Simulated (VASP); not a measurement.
Method: HSE06 screened hybrid, VASP's PBE PAW potentials (set 64) (plane waves; VASP).

A VASP calculation is set up with these files.

KPOINTS:
```
K-points
0
gamma
  1 1 1
0 0 0
```

**POSCAR**
```
Ga32As31N
1
   11.5222104212     0.0000000000     0.0000000000
    0.0000000000    11.5222104212     0.0000000000
    0.0000000000     0.0000000000    11.5222104212
Ga As N
32 31 1
Direct
  0.5020157631   0.0025789778   0.0026077043
  0.7505957781   0.2492406939   0.0018292581
  0.7506170169   0.0018974592   0.2491034152
  0.9995254968   0.0005710677   0.0005227548
  0.2525594808   0.2520852616   0.0026218496
  0.4991324536   0.5008528440   0.0016963367
  0.7479121395   0.7473349700   0.0025757909
  0.2525843593   0.0026529074   0.2520935221
  0.5200509625   0.2704746713   0.2704584226
  0.7288282499   0.4790172708   0.2706082659
  0.4990374480   0.0017040008   0.5006839199
  0.7288121926   0.2701118457   0.4792790927
  0.7479626206   0.0025530076   0.7474168315
  0.9972369199   0.4979752794   0.0025696397
  0.2504283806   0.7496884329   0.0004886264
  0.9981101298   0.2495042722   0.2493716355
  0.2516501633   0.5009039565   0.2491021523
  0.4993933272   0.7484087265   0.2493335298
  0.9972977097   0.0025634248   0.4980226168
  0.2516109687   0.2492510294   0.5007252059
  0.5198854577   0.4793617171   0.4793801942
  0.7505539470   0.7479405187   0.5005377581
  0.2504568852   0.0005818035   0.7495989420
  0.4992931916   0.2495114593   0.7483224637
  0.7505418474   0.5005060141   0.7477688883
  0.9972540329   0.7473305626   0.2520405279
  0.9977082678   0.5004672845   0.5005664220
  0.2525161502   0.7473249543   0.4978346199
  0.9972687163   0.2520322365   0.7473356239
  0.2524230071   0.4979325106   0.7473562083
  0.5020016657   0.7473601914   0.7473168468
  0.9994627250   0.7495951808   0.7495452089
  0.6233960735   0.1313129843   0.1313113180
  0.8683757717   0.3761899503   0.1313181420
  0.8684307622   0.1312735805   0.3761564171
  0.1253973202   0.1253567380   0.1253747539
  0.3811364335   0.3736691889   0.1312143872
  0.6260899161   0.6185218526   0.1312944324
  0.8745260814   0.8743826881   0.1252254737
  0.3811220483   0.1312193603   0.3736138469
  0.8682807533   0.6183255129   0.3734256414
  0.6259533382   0.1311146676   0.6186796589
  0.8682321493   0.3731618798   0.6183364440
  0.8744916567   0.1252148376   0.8744221469
  0.1242822965   0.6246369001   0.1251693778
  0.3752599289   0.8755087048   0.1253496095
  0.1249386514   0.3749567438   0.3749220676
  0.3810960727   0.6186944972   0.3760947875
  0.6248999954   0.8749709318   0.3749434963
  0.1243068433   0.1252146348   0.6246163444
  0.3809842300   0.3761853950   0.6186892490
  0.6233271245   0.6184190890   0.6184099873
  0.8744338187   0.8753842446   0.6245410278
  0.3752728063   0.1253509842   0.8755200117
  0.6248887262   0.3749510552   0.8749953029
  0.8744429469   0.6244654387   0.8753368413
  0.1247798820   0.8749714282   0.3749458712
  0.1252330162   0.6244908698   0.6244844781
  0.3751007125   0.8743157692   0.6246068503
  0.1247844245   0.3749563848   0.8749941997
  0.3751181540   0.6246183278   0.8743749049
  0.6249055927   0.8749095757   0.8749784072
  0.1248970860   0.8749925519   0.8749755748
  0.6244189324   0.3747506994   0.3749846738
```

INCAR:
```
SYSTEM = Ga32As31N
LASPH = .TRUE.   # aspherical one-centre terms
PREC = Normal
ISIF = 0
NELMIN = 4
AEXX = 0.25
SIGMA = 0.05   # width (eV)
EDIFF = 1E-5
LMAXMIX = 4
NELM = 50
LREAL = Auto   # projection in real space or not
LCHARG = .FALSE.
NELECT = 254.0
LHFCALC = .TRUE.
ALGO = Normal   # blocked Davidson
LWAVE = .FALSE.
ISYM = 0
HFSCREEN = 0.2   # 1/Angstrom
PRECFOCK = Fast
GGA = PE
ISMEAR = 0
ENCUT = 400   # plane-wave cut-off (eV)
```

POTCAR, in this order: Ga As N (PBE.64 set). Program: vasp_gam. Read from the step before: WAVECAR.

Output of the run:

**OUTCAR**
```
 ion  position               nearest neighbor table
   1  0.502  0.003  0.003-  46 2.51  54 2.51  62 2.52  33 2.52
   2  0.751  0.249  0.002-  34 2.49  33 2.49  44 2.50  55 2.52
   3  0.751  0.002  0.249-  35 2.49  33 2.49  39 2.50  49 2.52
   4  1.000  0.001  0.001-  36 2.50  44 2.50  39 2.50  63 2.50
   5  0.253  0.252  0.003-  54 2.51  36 2.51  60 2.52  37 2.52
   6  0.499  0.501  0.002-  38 2.49  37 2.49  61 2.50  55 2.52
   7  0.748  0.747  0.003-  39 2.50  56 2.51  62 2.52  38 2.52
   8  0.253  0.003  0.252-  46 2.51  36 2.51  57 2.52  40 2.52
   9  0.520  0.270  0.270-  64 2.08  40 2.56  37 2.56  33 2.56
  10  0.729  0.479  0.271-  64 2.08  38 2.56  41 2.56  34 2.56
  11  0.499  0.002  0.501-  42 2.49  40 2.49  59 2.50  49 2.52
  12  0.729  0.270  0.479-  64 2.08  42 2.56  43 2.56  35 2.56
  13  0.748  0.003  0.747-  44 2.50  53 2.50  62 2.52  42 2.52
  14  0.997  0.498  0.003-  45 2.50  56 2.51  60 2.52  34 2.52
  15  0.250  0.750  0.000-  46 2.50  61 2.50  45 2.50  63 2.50
  16  0.998  0.250  0.249-  34 2.49  35 2.49  36 2.50  47 2.51
  17  0.252  0.501  0.249-  48 2.49  37 2.49  45 2.50  47 2.52
  18  0.499  0.748  0.249-  38 2.49  48 2.49  46 2.50  49 2.51
  19  0.997  0.003  0.498-  50 2.50  53 2.51  57 2.52  35 2.53
  20  0.252  0.249  0.501-  51 2.49  40 2.49  50 2.50  47 2.52
  21  0.520  0.479  0.479-  64 2.09  48 2.56  51 2.56  52 2.56
  22  0.751  0.748  0.501-  41 2.49  52 2.49  53 2.50  49 2.52
  23  0.250  0.001  0.750-  54 2.50  50 2.50  59 2.50  63 2.50
  24  0.499  0.250  0.748-  51 2.49  42 2.49  54 2.50  55 2.51
...
```

OSZICAR:
```
       N       E                     dE             d eps       ncg     rms          rms(c)
DAV:   1    -0.317895034907E+03   -0.31790E+03   -0.21249E+01   324   0.123E+01    0.128E+01
DAV:   2    -0.318291538179E+03   -0.39650E+00   -0.86673E-01   378   0.177E+00    0.869E+00
DAV:   3    -0.318210748704E+03    0.80789E-01   -0.22865E-01   378   0.851E-01    0.516E+00
DAV:   4    -0.318178350882E+03    0.32398E-01   -0.44556E-02   378   0.395E-01    0.292E+00
DAV:   5    -0.318176303442E+03    0.20474E-02   -0.33060E-02   378   0.282E-01    0.168E+00
DAV:   6    -0.318180085671E+03   -0.37822E-02   -0.47924E-03   360   0.163E-01    0.969E-01
DAV:   7    -0.318179714894E+03    0.37078E-03   -0.75192E-03   369   0.163E-01    0.532E-01
DAV:   8    -0.318178161504E+03    0.15534E-02   -0.25910E-03   360   0.102E-01    0.290E-01
DAV:   9    -0.318177631199E+03    0.53031E-03   -0.10890E-03   378   0.631E-02    0.158E-01
DAV:  10    -0.318177700605E+03   -0.69406E-04   -0.76288E-04   360   0.411E-02    0.954E-02
DAV:  11    -0.318177867037E+03   -0.16643E-03   -0.42349E-04   360   0.248E-02    0.686E-02
DAV:  12    -0.318178079438E+03   -0.21240E-03   -0.54862E-04   378   0.235E-02    0.630E-02
DAV:  13    -0.318178297401E+03   -0.21796E-03   -0.59306E-04   360   0.184E-02    0.648E-02
DAV:  14    -0.318178520629E+03   -0.22323E-03   -0.76389E-04   360   0.197E-02    0.673E-02
DAV:  15    -0.318178756939E+03   -0.23631E-03   -0.94978E-04   360   0.196E-02    0.700E-02
DAV:  16    -0.318179008151E+03   -0.25121E-03   -0.11584E-03   369   0.200E-02    0.726E-02
DAV:  17    -0.318179277591E+03   -0.26944E-03   -0.13759E-03   360   0.206E-02    0.753E-02
DAV:  18    -0.318179563784E+03   -0.28619E-03   -0.15787E-03   360   0.210E-02    0.780E-02
DAV:  19    -0.318179861864E+03   -0.29808E-03   -0.17506E-03   360   0.218E-02    0.807E-02
DAV:  20    -0.318180163485E+03   -0.30162E-03   -0.18684E-03   369   0.225E-02    0.830E-02
DAV:  21    -0.318180457341E+03   -0.29386E-03   -0.19155E-03   360   0.233E-02    0.846E-02
DAV:  22    -0.318180731300E+03   -0.27396E-03   -0.18822E-03   360   0.239E-02    0.852E-02
DAV:  23    -0.318180974088E+03   -0.24279E-03   -0.17697E-03   360   0.242E-02    0.845E-02
DAV:  24    -0.318181177338E+03   -0.20325E-03   -0.15907E-03   378   0.242E-02    0.824E-02
DAV:  25    -0.318181336853E+03   -0.15951E-03   -0.13668E-03   369   0.238E-02    0.789E-02
DAV:  26    -0.318181452937E+03   -0.11608E-03   -0.11233E-03   369   0.229E-02    0.741E-02
DAV:  27    -0.318181529899E+03   -0.76963E-04   -0.88392E-04   369   0.217E-02    0.682E-02
DAV:  28    -0.318181574736E+03   -0.44837E-04   -0.66651E-04   378   0.201E-02    0.615E-02
DAV:  29    -0.318181595595E+03   -0.20859E-04   -0.48162E-04   369   0.182E-02    0.542E-02
DAV:  30    -0.318181600431E+03   -0.48357E-05   -0.33311E-04   369   0.161E-02    0.467E-02
DAV:  31    -0.318181595935E+03    0.44963E-05   -0.21928E-04   351   0.139E-02    0.394E-02
DAV:  32    -0.318181587168E+03    0.87667E-05   -0.13787E-04   324   0.120E-02    0.323E-02
DAV:  33    -0.318181577554E+03    0.96137E-05   -0.81160E-05   225   0.103E-02
   1 F= -.31818158E+03 E0= -.31817780E+03  d E =-.754834E-02
```

**OUTCAR**
```
------------------------ aborting loop because EDIFF is reached ----------------------------------------
  volume of cell :     1529.70
      direct lattice vectors                 reciprocal lattice vectors
    11.522210421  0.000000000  0.000000000     0.086788903  0.000000000  0.000000000
     0.000000000 11.522210421  0.000000000     0.000000000  0.086788903  0.000000000
     0.000000000  0.000000000 11.522210421     0.000000000  0.000000000  0.086788903
  FREE ENERGIE OF THE ION-ELECTRON SYSTEM (eV)
  ---------------------------------------------------
  free  energy   TOTEN  =      -318.1815775543 eV

  energy  without entropy=     -318.1740292176  energy(sigma->0) =     -318.17780339

  exchange ACFDT corr.  =         0.00000000  see jH, gK, PRB 81, 115126
```
(Selected blocks of OUTCAR.)

File OUTCAR:
```
 val. band max:        1.7840141593   @ k =   0.0000   0.0000   0.0000

 cond. band min:       1.9352179430   @ k =   0.0000   0.0000   0.0000


 Fermi energy:         1.8634468737

 k-point     1 :       0.0000    0.0000    0.0000
  band No.  band energies     occupation
      1     -14.6090      2.00000
      2     -11.5814      2.00000
      3     -10.7621      2.00000
      4     -10.7601      2.00000
      5     -10.7531      2.00000
      6     -10.7341      2.00000
      7     -10.7141      2.00000
      8     -10.5990      2.00000
      9     -10.1295      2.00000
     10     -10.1257      2.00000
     11     -10.1218      2.00000
     12     -10.0801      2.00000
     13     -10.0788      2.00000
     14     -10.0774      2.00000
     15     -10.0767      2.00000
     16     -10.0622      2.00000
     17     -10.0580      2.00000
     18     -10.0532      2.00000
     19     -10.0366      2.00000
     20     -10.0177      2.00000
     21      -9.9889      2.00000
     22      -9.9796      2.00000
     23      -9.9775      2.00000
     24      -9.4720      2.00000
     25      -9.2645      2.00000
     26      -9.2611      2.00000
     27      -9.2522      2.00000
     28      -9.2257      2.00000
     29      -9.2204      2.00000
     30      -9.2167      2.00000
     31      -9.2084      2.00000
     32      -9.1852      2.00000
     33      -5.3794      2.00000
     34      -5.3779      2.00000
     35      -5.3702      2.00000
     36      -5.1494      2.00000
     37      -5.1430      2.00000
     38      -5.1416      2.00000
     39      -5.0313      2.00000
     40      -5.0306      2.00000
     41      -5.0214      2.00000
     42      -4.9998      2.00000
     43      -4.9933      2.00000
     44      -4.9909      2.00000
     45      -4.9554      2.00000
     46      -4.3510      2.00000
     47      -4.2363      2.00000
     48      -4.2358      2.00000
     49      -4.2343      2.00000
     50      -4.0399      2.00000
     51      -4.0339      2.00000
...
```

The cell is charged, with a uniform compensating background. The supercell is sampled at Γ alone, which is coarse: total energies, pressure and levels can be off, energies of defects by several tenths of an eV.

The cell is a supercell with a defect, built from GaAs (zinc blende): N_As, charge +2. N has as many valence electrons as As, so this charge takes two electrons from the top of the valence band, and the 0.15 eV between the printed band edges isn't the band gap of GaAs. The cell's shape comes from a PBE relaxation. The run is not spin-polarised, so no state with unpaired spins was tried.
